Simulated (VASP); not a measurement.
# FeGe (space group P2_13): computed properties

Level of theory: r2SCAN meta-GGA, VASP's PBE PAW potentials (set 64) (plane waves; VASP).

```yaml
space_group: P2_13 (198)
cell: a = 4.7069 Å, b = 4.7069 Å, c = 4.7069 Å, α = 90.00°, β = 90.00°, γ = 90.00°
volume_per_atom: 13.03 Å^3/atom
band gap (over mesh and band path): none (metal, semimetal or under 0.01 eV)
cell_moment: 7.94 μB
density: 8.18 g/cm³
```

Space group P2₁3 (No. 198); a = 4.707 Å, b = 4.707 Å, c = 4.707 Å, α = 90.00°, β = 90.00°, γ = 90.00°

| atom | site | symmetry | x | y | z |
|---|---|---|---|---|---|
| Fe | 4a | .3. | 0.1347 | 0.1347 | 0.1347 |
| Ge | 4a | .3. | 0.8445 | 0.8445 | 0.8445 |

The run has a spin-polarised start.

The structure comes from a computed database's FeGe entry (P2_13); how it stands against other phases isn't given here. It was relaxed first. Symmetry was kept, so distortions that lower it aren't found.
